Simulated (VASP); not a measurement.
A 71-atom supercell of AlN (wurtzite) holds Ge on the Al site with a neighbouring N vacancy in charge state +0. It is relaxed twice with PBE, once without spin polarisation (0 μB) and once with the total moment held at 2 μB. The energies compared are single points at these two geometries, computed with HSE06 screened hybrid, VASP's PBE PAW potentials (set 64) (plane waves; VASP). Run with PREC = Normal, LREAL = Auto, ISYM = 0, EDIFF = 1E-5, 400 eV cut-off, 1×1×1 Γ-centred mesh, Gaussian smearing of 0.050 eV, potentials Al N Ge.

The supercell is sampled at Γ alone, which is coarse: total energies, pressure and levels can be off, energies of defects by several tenths of an eV.

**Question.** Which spin state lies lower, and by how much?

**Answer.** The state with 0 μB lies lower, by 0.57 eV.

The cell is a supercell with a defect, built from AlN (wurtzite). The cell's shape comes from a PBE relaxation.
